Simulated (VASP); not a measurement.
LiIn (space group Fd-3m): the measured cell of entry 1539527 of the Crystallography Open Database is

InLi has the cubic space group Fd-3m, origin choice 1 (No. 227), Pearson symbol cF16. Cell: a = 6.7860 Å, b = 6.7860 Å, c = 6.7860 Å, α = 90.00°, β = 90.00°, γ = 90.00°. In on 8b has 4 Li at 2.938 Å and 6 Li at 3.393 Å and 4 In at 2.938 Å. Li on 8a is coordinated by 4 In at 2.938 Å and 6 In at 3.393 Å and 4 Li at 2.938 Å. (Neighbours: up to the widest gap in distance over summed covalent radii, below 1.35, at either atom.)
(The calculation used a cell of 4 atoms; values per cell refer to that cell.)

These are PBEsol GGA, VASP's PBE PAW potentials (set 64) (plane waves; VASP) values and carry that method's errors. Run with 520 eV cut-off, 9×9×9 Γ-centred mesh, tetrahedra with Blöchl corrections, potentials In_d Li_sv.

The calculation is for a static lattice at zero pressure; the measurement, whose temperature isn't given here, holds thermal and zero-point expansion. The entry's conditions were not checked, so it may have been measured under pressure.

**Question.** How far does the relaxed conventional cell lie from the measured one?

**Answer.** 
```json
[
 {"": "a (Å)", "measured": "6.786", "computed": "6.767", "difference": "-0.3 %"},
 {"": "V (Å³/atom)", "measured": "19.53", "computed": "19.37", "difference": "-0.8 %"}
]
```

The structure comes from a measured LiIn entry (Fd-3m) of the Crystallography Open Database, whose conditions weren't checked. It was relaxed first. Symmetry was kept, so distortions that lower it aren't found.
